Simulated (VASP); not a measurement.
Level of theory: modified Becke-Johnson potential (mBJ), VASP's PBE PAW potentials (set 64) (plane waves; VASP).

Input for VASP

### KPOINTS
```
Automatic mesh
0
Gamma
4 5 5
0 0 0
```

**INCAR**
```
# general
SYSTEM   =  CdTe
PREC     =  Accurate
ENCUT    =  400
LREAL    =  F   # projection in real space or not
LASPH    =  T

# electronic loop
EDIFF    =  1E-6
NELM     =  200   # most electronic steps
ALGO     =  Normal   # blocked Davidson
LMAXMIX  =  4
LMIXTAU  =  T

# smearing
ISMEAR   =  0
SIGMA    =  0.05   # width (eV)

# functional
METAGGA  =  MBJ

# ions
ISIF     =  0

# output
LWAVE    =  F
LCHARG   =  F
LORBIT   =  11   # lm-projected
```

POSCAR:
```
CdTe
1.0
  6.5448000000   0.0000000000   0.0000000000
  0.0000000000   4.5820520000   0.0000000000
  0.0000000000   0.0000000000   4.5804277262
Cd Te
2 2
Cart
  6.5436639870   0.0000000000   0.0000000000
  3.2712639870   2.2910260000   2.2902138631
  1.6373360130   0.0000000000   2.2902138631
  4.9097360130   2.2910260000   0.0000000000
```

File KPOINTS_OPT:
```
k-points along high-symmetry lines
15
Line-mode
Reciprocal
  0.000000   0.000000   0.000000 ! GAMMA
  0.500000   0.500000   0.000000 ! S

  0.000000   0.000000   0.000000 ! GAMMA
  0.000000   0.000000   0.500000 ! Z

  0.000000   0.000000   0.000000 ! GAMMA
  0.500000   0.000000   0.000000 ! X

  0.000000   0.000000   0.000000 ! GAMMA
  0.000000   0.500000   0.000000 ! Y

  0.000000   0.000000   0.000000 ! GAMMA
  0.500000   0.000000   0.500000 ! U

  0.000000   0.000000   0.000000 ! GAMMA
  0.000000   0.500000   0.500000 ! T

  0.500000   0.500000   0.000000 ! S
  0.500000   0.500000   0.500000 ! R

  0.000000   0.000000   0.500000 ! Z
  0.500000   0.500000   0.500000 ! R
```

POTCAR, in this order: Cd Te (PBE.64 set). Program: vasp_std. Read from the step before: WAVECAR.

The run wrote:

OSZICAR:
```
       N       E                     dE             d eps       ncg     rms          rms(c)
DAV:   1     0.118548552355E+04    0.11855E+04   -0.24376E+00  1188   0.145E+01    0.432E+00
DAV:   2     0.118547930716E+04   -0.62164E-02   -0.18382E+00  1188   0.100E+01    0.571E+00
DAV:   3     0.118547224258E+04   -0.70646E-02   -0.25445E-02  1584   0.921E-01    0.598E+00
DAV:   4     0.118550643777E+04    0.34195E-01   -0.96049E-02  1254   0.156E+00    0.595E+00
DAV:   5     0.118602418841E+04    0.51775E+00   -0.80835E-01  1218   0.416E+00    0.718E+00
DAV:   6     0.118577980836E+04   -0.24438E+00   -0.11963E+00  1200   0.463E+00    0.101E+01
DAV:   7     0.118579331300E+04    0.13505E-01   -0.44742E-02  1188   0.123E+00    0.130E+01
DAV:   8     0.118560697362E+04   -0.18634E+00   -0.12323E-01  1200   0.241E+00    0.220E+01
DAV:   9     0.118622367572E+04    0.61670E+00   -0.16812E-01  1188   0.335E+00    0.118E+01
DAV:  10     0.118660807419E+04    0.38440E+00   -0.61826E-02  1188   0.211E+00    0.657E+00
DAV:  11     0.118669495046E+04    0.86876E-01   -0.50668E-03  1362   0.537E-01    0.483E+00
DAV:  12     0.118671858595E+04    0.23635E-01   -0.43225E-04  1194   0.136E-01    0.456E+00
DAV:  13     0.118676042330E+04    0.41837E-01   -0.44801E-04  1232   0.185E-01    0.424E+00
DAV:  14     0.118713829638E+04    0.37787E+00   -0.64866E-02  1200   0.240E+00    0.163E+00
DAV:  15     0.118717377374E+04    0.35477E-01   -0.76029E-03  1212   0.904E-01    0.169E+00
DAV:  16     0.118713786464E+04   -0.35909E-01   -0.68541E-03  1224   0.625E-01    0.146E+00
DAV:  17     0.118704922158E+04   -0.88643E-01   -0.35600E-03  1188   0.584E-01    0.950E-01
DAV:  18     0.118698772570E+04   -0.61496E-01   -0.22437E-03  1242   0.392E-01    0.170E-01
DAV:  19     0.118699131156E+04    0.35859E-02   -0.27538E-04  1194   0.155E-01    0.222E-01
DAV:  20     0.118697670354E+04   -0.14608E-01   -0.22748E-04  1188   0.120E-01    0.715E-02
DAV:  21     0.118696513446E+04   -0.11569E-01   -0.51167E-05  1212   0.695E-02    0.165E-02
DAV:  22     0.118696441776E+04   -0.71670E-03   -0.64866E-06  1344   0.224E-02    0.272E-02
DAV:  23     0.118696390438E+04   -0.51338E-03   -0.24836E-06  1008   0.107E-02    0.265E-02
DAV:  24     0.118696490384E+04    0.99946E-03   -0.29114E-06  1014   0.127E-02    0.119E-02
DAV:  25     0.118696466448E+04   -0.23935E-03   -0.45922E-07   612   0.605E-03    0.781E-03
DAV:  26     0.118696510310E+04    0.43861E-03   -0.10246E-07   612   0.300E-03    0.398E-03
DAV:  27     0.118696544971E+04    0.34661E-03   -0.32418E-08   600   0.121E-03    0.169E-03
DAV:  28     0.118696557439E+04    0.12468E-03   -0.24359E-08   612   0.107E-03    0.706E-04
DAV:  29     0.118696566940E+04    0.95012E-04   -0.66286E-09   600   0.536E-04    0.424E-04
DAV:  30     0.118696573271E+04    0.63308E-04   -0.20069E-09   612   0.316E-04    0.190E-04
DAV:  31     0.118696572624E+04   -0.64694E-05   -0.86427E-10   600   0.270E-04    0.778E-05
DAV:  32     0.118696573227E+04    0.60243E-05   -0.16685E-10   612   0.823E-05    0.154E-04
DAV:  33     0.118696573811E+04    0.58461E-05   -0.81627E-11   600   0.696E-05    0.960E-05
DAV:  34     0.118696573240E+04   -0.57183E-05   -0.41783E-11   612   0.601E-05    0.205E-05
DAV:  35     0.118696573087E+04   -0.15268E-05   -0.44984E-12   600   0.242E-05    0.227E-05
DAV:  36     0.118696573224E+04    0.13712E-05   -0.69967E-13   612   0.150E-05    0.172E-05
DAV:  37     0.118696573346E+04    0.12220E-05    0.96821E-13   600   0.120E-05    0.539E-06
DAV:  38     0.118696573331E+04   -0.15012E-06   -0.28132E-13   612   0.778E-06
   1 F= 0.11869657E+04 E0= 0.11869657E+04  d E =-.517551E-15
       N       E                     dE             ncg
       N       E                     dE             ncg
       N       E                     dE             ncg
       N       E                     dE             ncg
       N       E                     dE             ncg
```

OUTCAR:
```
------------------------ aborting loop because EDIFF is reached ----------------------------------------
  volume of cell :      137.36
      direct lattice vectors                 reciprocal lattice vectors
     6.544800000  0.000000000  0.000000000     0.152793057  0.000000000  0.000000000
     0.000000000  4.582052000  0.000000000     0.000000000  0.218242831  0.000000000
     0.000000000  0.000000000  4.580427726     0.000000000  0.000000000  0.218320222
  FREE ENERGIE OF THE ION-ELECTRON SYSTEM (eV)
  ---------------------------------------------------
  free  energy   TOTEN  =      1186.9657333115 eV

  energy  without entropy=     1186.9657333115  energy(sigma->0) =     1186.96573331

     CMBJ =    1.0000

     CMBJA=   -0.0120

     CMBJB=    1.0230

     CMBJE=    0.5000

    CMBJ =    1.2439

 total charge

# of ion       s       p       d       tot
------------------------------------------
    1        0.392   0.281   9.533  10.206
    2        0.392   0.281   9.533  10.206
    3        1.336   2.183   0.021   3.540
    4        1.336   2.183   0.021   3.540
--------------------------------------------------
tot          3.457   4.928  19.107  27.492
```
(Selected blocks of OUTCAR.)

OUTCAR:
```
 val. band max:        2.3610533265   @ k =   0.0000   0.0000   0.0000

 cond. band min:       4.1469775067   @ k =   0.0000   0.0000   0.0000


 Fermi energy:         2.6227142485

 k-point     1 :       0.0000    0.0000    0.0000
  band No.  band energies     occupation
      1      -8.4931      2.00000
      2      -8.0883      2.00000
      3      -5.9450      2.00000
      4      -5.9433      2.00000
      5      -5.9419      2.00000
      6      -5.7957      2.00000
      7      -5.7944      2.00000
      8      -5.7628      2.00000
      9      -5.6810      2.00000
     10      -5.6809      2.00000
     11      -5.6532      2.00000
     12      -5.1721      2.00000
     13      -1.5266      2.00000
     14       0.7071      2.00000
     15       0.7112      2.00000
     16       2.3271      2.00000
     17       2.3571      2.00000
     18       2.3611      2.00000
     19       4.1470      0.00000
     20       5.7013      0.00000
     21       5.7416      0.00000
     22       7.5368      0.00000

 k-point     2 :       0.2500    0.0000    0.0000
  band No.  band energies     occupation
      1      -8.4294      2.00000
      2      -8.1416      2.00000
      3      -5.9236      2.00000
      4      -5.9222      2.00000
      5      -5.8878      2.00000
      6      -5.8193      2.00000
      7      -5.8180      2.00000
      8      -5.7545      2.00000
      9      -5.6868      2.00000
     10      -5.6769      2.00000
     11      -5.6575      2.00000
     12      -5.3575      2.00000
     13      -1.0610      2.00000
     14       0.8987      2.00000
     15       0.9028      2.00000
     16       1.3832      2.00000
     17       2.0394      2.00000
     18       2.0434      2.00000
     19       5.1123      0.00000
     20       5.7134      0.00000
     21       6.0889      0.00000
     22       7.0418      0.00000

 k-point     3 :       0.5000    0.0000    0.0000
  band No.  band energies     occupation
      1      -8.2803      2.00000
...
```

mBJ is a potential without an energy functional, so only the levels count. Unless said otherwise, spin-orbit coupling is left out, though it shifts the bands of the heavy elements here.

The compound is CdTe in the zinc blende structure. This cell is a film held at an in-plane strain of +1 % and +0 %.
